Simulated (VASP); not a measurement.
OSZICAR of a VASP run on Na:

### OSZICAR
```
       N       E                     dE             d eps       ncg     rms           ort
SDA:   1    -0.358518698694E+00   -0.35852E+00    0.00000E+00     8   0.764E-01   0.000E+00
CGA:   2    -0.365423429079E+00   -0.69047E-02   -0.69448E-02     8   0.130E-01  -0.180E-03
CGA:   3    -0.368381951388E+00   -0.29585E-02   -0.29580E-02     8   0.200E-02   0.110E-04
CGA:   4    -0.368807858853E+00   -0.42591E-03   -0.42558E-03     8   0.119E-02   0.160E-04
CGA:   5    -0.369055641685E+00   -0.24778E-03   -0.24765E-03     8   0.353E-03   0.586E-05
CGA:   6    -0.369144723735E+00   -0.89082E-04   -0.88978E-04     8   0.184E-03   0.989E-06
CGA:   7    -0.369177104418E+00   -0.32381E-04   -0.32454E-04     8   0.498E-04   0.250E-05
CGA:   8    -0.369188470331E+00   -0.11366E-04   -0.11336E-04     8   0.171E-04   0.106E-05
CGA:   9    -0.369191243057E+00   -0.27727E-05   -0.27686E-05     8   0.368E-05  -0.119E-06
CGA:  10    -0.369191903484E+00   -0.66043E-06   -0.66560E-06     8   0.965E-06   0.343E-06
   1 F= -.36919190E+00 E0= -.36919190E+00  d E =-.759430E-60  mag=     1.0000
```

### Question
Which electronic solver shows in the log?

### Answer
It is steepest descent (the opening step of the all-band solvers) and then all-band conjugate gradients (ALGO = All or Conjugate). The INCAR had ALGO = All.

### Question
How was spin treated?

### Answer
Collinear spin (ISPIN = 2): the summary line carries one mag value, 1.00 μB in the cell.

### Question
Can the final energy be trusted as converged?

### Answer
Self-consistency was reached. It stopped with EDIFF = 1E-6, NELM = 200 (HSE06 screened hybrid, plane waves, VASP's PBE PAW potentials (set 64)). The moment of 1 μB is that of sodium's ground state, a doublet with one 3s electron.

The cell is a free atom in a box. The total moment is imposed (NUPDOWN) at the value of the ground state.
